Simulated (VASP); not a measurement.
Output of a VASP run:

### OSZICAR
```
       N       E                     dE             d eps       ncg     rms          rms(c)
DAV:   1     0.141053314553E+03    0.14105E+03   -0.10535E+04   568   0.152E+03
DAV:   2    -0.205608019260E+01   -0.14311E+03   -0.14063E+03   608   0.370E+02
DAV:   3    -0.113504927946E+02   -0.92944E+01   -0.92708E+01   704   0.933E+01
DAV:   4    -0.114739847689E+02   -0.12349E+00   -0.12341E+00   692   0.118E+01
DAV:   5    -0.114767945610E+02   -0.28098E-02   -0.28096E-02   720   0.168E+00    0.411E+00
DAV:   6    -0.107019905148E+02    0.77480E+00   -0.16080E+00   734   0.807E+00    0.357E+00
DAV:   7    -0.106186997503E+02    0.83291E-01   -0.23902E-01   632   0.281E+00    0.209E+00
DAV:   8    -0.106099075473E+02    0.87922E-02   -0.10500E-02   686   0.126E+00    0.262E-01
DAV:   9    -0.106100750696E+02   -0.16752E-03   -0.27643E-03   750   0.650E-01    0.997E-02
DAV:  10    -0.106099714250E+02    0.10364E-03   -0.74050E-04   698   0.215E-01    0.357E-02
DAV:  11    -0.106099695358E+02    0.18892E-05   -0.37390E-05   638   0.857E-02    0.266E-02
DAV:  12    -0.106099693747E+02    0.16104E-06   -0.30913E-06   680   0.131E-02
   1 F= -.72626664E+01 E0= -.72626664E+01  d E =-.726267E+01
```

OUTCAR:
```
------------------------ aborting loop because EDIFF is reached ----------------------------------------
  FORCE on cell =-STRESS in cart. coord.  units (eV):
  Direction    XX          YY          ZZ          XY          YZ          ZX
  --------------------------------------------------------------------------------------
  Total        3.3310834      3.3310834      3.3310834     -0.0000000      0.0000000      0.0000000
  in kB       99.5154428     99.5154428     99.5154428     -0.0000000      0.0000000      0.0000000
  external PRESSURE =      -0.4845572 kB  Pullay stress =     100.0000000 kB
  volume of cell :       53.63
      direct lattice vectors                 reciprocal lattice vectors
     0.000000000  2.993127412  2.993127412    -0.167049354  0.167049354  0.167049354
     2.993127412  0.000000000  2.993127412     0.167049354 -0.167049354  0.167049354
     2.993127412  2.993127412  0.000000000     0.167049354  0.167049354 -0.167049354
 POSITION                                       TOTAL-FORCE (eV/Angst)
 -----------------------------------------------------------------------------------
      1.49656      1.49656      1.49656        -0.000000      0.000000     -0.000000
      4.48969      4.48969      4.48969         0.000000     -0.000000      0.000000
      0.00000      0.00000      0.00000        -0.000000      0.000000     -0.000000
 -----------------------------------------------------------------------------------
    total drift:                               -0.000000     -0.000000      0.000000
  FREE ENERGIE OF THE ION-ELECTRON SYSTEM (eV)
  ---------------------------------------------------
  free  energy   TOTEN  =       -10.6099693747 eV

  energy  without entropy=      -10.6099693747  energy(sigma->0) =      -10.60996937
  enthalpy is  TOTEN    =        -7.2626663778 eV   P V=        3.3473029969

 reached required accuracy - stopping structural energy minimisation
```
(Selected blocks of OUTCAR.)

**POSCAR**
```
Na2S
1
    0.0000000000     2.9931274120     2.9931274120
    2.9931274120     0.0000000000     2.9931274120
    2.9931274120     2.9931274120    -0.0000000000
Na S
2 1
Direct
  0.2500000000   0.2500000000   0.2500000000
  0.7500000000   0.7500000000   0.7500000000
  0.0000000000   0.0000000000   0.0000000000
```

Write an INCAR and KPOINTS that could have produced this output.

This is not unique; one that fits is the input of the run itself, LDA (Ceperley-Alder, Perdew-Zunger), plane waves, VASP's LDA PAW potentials (set 64).

**INCAR**
```
# general
SYSTEM  = Na2S
PREC    = Accurate
ENCUT   = 500   # plane-wave cut-off (eV)
LREAL   = .FALSE.
LASPH   = .TRUE.   # aspherical one-centre terms

# electronic loop
EDIFF   = 1E-6   # SCF stop (eV)
NELM    = 100   # most electronic steps
ALGO    = Normal

# smearing
ISMEAR  = 0   # Gaussian
SIGMA   = 0.05

# ions
IBRION  = 2   # conjugate gradients
NSW     = 40   # most ionic steps
ISIF    = 3   # ions, shape and volume
EDIFFG  = -0.02   # ionic stop
PSTRESS = 100   # kbar

# output
LWAVE   = .FALSE.
LCHARG  = .FALSE.
```

KPOINTS:
```
Automatic mesh
0
Gamma
7 7 7
0 0 0
```

POTCAR, in this order: Na_pv S (LDA.64 set). Program: vasp_std.

The compound is Na2S in the antifluorite structure. It was relaxed first under an external pressure of 10 GPa.
